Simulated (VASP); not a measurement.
# Tl₃In (space group Pm-3m): computed properties

Calculation: PBEsol GGA, VASP's PBE PAW potentials (set 64) (plane waves; VASP 6.6.1).

| Property | Value |
|---|---|
| space group | Pm-3m (221) |
| cell | a = b = c = 4.8131 Å, α = β = γ = 90.00° |
| volume per atom | 27.88 Å^3/atom |
| band gap (over mesh and band path) | none (metal, semimetal or under 0.01 eV) |
| band gap with spin-orbit coupling | none (metallic) |
| density | 10.84 g/cm³ |
| optical Γ-point spectrum | 47 (×3), 48 (×3), 96 (×3) cm⁻¹ |

```xyz
4
Lattice="4.8131 0.0000 0.0000 0.0000 4.8131 0.0000 0.0000 0.0000 4.8131" Properties=species:S:1:pos:R:3 pbc="T T T"
Tl     2.4066     2.4066     0.0000
Tl     0.0000     2.4066     2.4066
Tl     2.4066     0.0000     2.4066
In     0.0000     0.0000     0.0000
```

Unless said otherwise, spin-orbit coupling is left out, though it shifts the bands of the heavy elements here.

The structure comes from a computed database's Tl3In entry (Pm-3m); how it stands against other phases isn't given here. It was relaxed first, which changed the volume by -6 %. Symmetry was kept, so distortions that lower it aren't found. The elastic constants computed at this level (7×7×7 k-mesh) come out with C11 below C12, which would fail the Born stability criteria. But shear constants of metals depend strongly on the k-mesh and smearing, so this one mesh doesn't settle whether the cubic cell is stable to a tetragonal strain. The Γ-point spectrum doesn't test that either.
